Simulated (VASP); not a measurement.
VASP runs on YPt3 (space group Pm-3m) share one base input (LDA (Ceperley-Alder, Perdew-Zunger), plane waves, VASP's LDA PAW potentials (set 64)) and change the settings named in each case.

File KPOINTS:
```
Automatic mesh
0
Gamma
8 8 8
0 0 0
```

INCAR:
```
# general
SYSTEM  = YPt3
PREC    = Accurate
ENCUT   = 300   # plane-wave cut-off (eV)
LREAL   = F
LASPH   = T   # aspherical one-centre terms

# electronic loop
EDIFF   = 1E-6
NELM    = 100
ALGO    = Normal
LMAXMIX = 6   # l cut-off of mixed one-centre charges

# smearing
ISMEAR  = 0   # Gaussian
SIGMA   = 0.2

# ions
ISIF    = 2

# output
LWAVE   = F
LCHARG  = F
```

### POSCAR
```
YPt3
4.100360
  1.0000000000   0.0000000000   0.0000000000
  0.0000000000   1.0000000000   0.0000000000
  0.0000000000   0.0000000000   1.0000000000
Y Pt
1 3
Cartesian
  0.0000000000   0.0000000000   0.0000000000
  0.5000000000   0.5000000000   0.0000000000
  0.0000000000   0.5000000000   0.5000000000
  0.5000000000   0.0000000000   0.5000000000
```

POTCAR, in this order: Y_sv Pt (LDA.64 set). Program: vasp_std.

```
change                                                                                                                                      E(σ→0) (eV/atom)  pressure (GPa)  −TS (eV)
------------------------------------------------------------------------------------------------------------------------------------------  ----------------  --------------  --------
base run                                                                                                                                             -8.3656           -9.23   -0.0644
GGA = PS, POTCAR Y_sv Pt (PBE.64 set)                                                                                                                -7.9139             ___       ___
GGA_COMPAT = .FALSE., LNONCOLLINEAR = .TRUE., LSORBIT = .TRUE., MAGMOM = 0.0 0.0 0.0 0.0 0.0 0.0 0.0 0.0 0.0 0.0 0.0 0.0, program vasp_ncl           -8.6287             ___       ___
KPOINTS 2×2×2 Γ-centred mesh                                                                                                                         -8.3347           -8.14   -0.0774
```

Complete the blanks.

- GGA = PS, POTCAR Y_sv Pt (PBE.64 set), pressure (GPa): -5.64
- GGA = PS, POTCAR Y_sv Pt (PBE.64 set), −TS (eV): -0.0650
- GGA_COMPAT = .FALSE., LNONCOLLINEAR = .TRUE., LSORBIT = .TRUE., MAGMOM = 0.0 0.0 0.0 0.0 0.0 0.0 0.0 0.0 0.0 0.0 0.0 0.0, program vasp_ncl, pressure (GPa): -9.31
- GGA_COMPAT = .FALSE., LNONCOLLINEAR = .TRUE., LSORBIT = .TRUE., MAGMOM = 0.0 0.0 0.0 0.0 0.0 0.0 0.0 0.0 0.0 0.0 0.0 0.0, program vasp_ncl, −TS (eV): -0.0688

Energies of different potentials or functionals have different zeros.  Unless said otherwise, spin-orbit coupling is left out, though it shifts the bands of the heavy elements here. At 300 eV the pressure can carry a Pulay error.

Left out are runs that ran out of time, are held back, or changed the cell or the kind of run, fixed moments of cells without a moment, rows past the twelfth, gaps on odd meshes, pressures of charged cells and columns that move by less than the noise.

The structure comes from a computed database's YPt3 entry (Pm-3m); how it stands against other phases isn't given here. The cell was not relaxed at this level.
